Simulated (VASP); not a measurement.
# NiO (relaxed from the CsCl type structure, space group Pm-3m): computed properties

Level of theory: PBEsol GGA, VASP's PBE PAW potentials (set 64) (plane waves; VASP).

```json
{
 "space_group": "Pm-3m (221)",
 "cell": "a = b = c = 2.540 Å, α = β = γ = 90.00°",
 "volume_per_atom": "8.19 Å^3/atom",
 "band gap (over mesh and band path)": "none (metal, semimetal or under 0.01 eV)",
 "density": "7.57 g/cm³"
}
```

```yaml
crystal:
  lattice:
    - [2.54003, 0.00000, 0.00000]
    - [0.00000, 2.54003, 0.00000]
    - [0.00000, 0.00000, 2.54003]
  atoms:
    - { symbol: Ni, position: [0.00000, 0.00000, 0.00000] }
    - { symbol: O, position: [0.50000, 0.50000, 0.50000] }
```

The structure was generated: NiO was put into the CsCl type type (Pm-3m), which need not be its known phase. It was relaxed first, which changed the volume by +9 %. Symmetry was kept, so distortions that lower it aren't found. No magnetic moments were set, though Ni in NiO usually carries one: with magnetic order, the cell size and the missing gap could change.
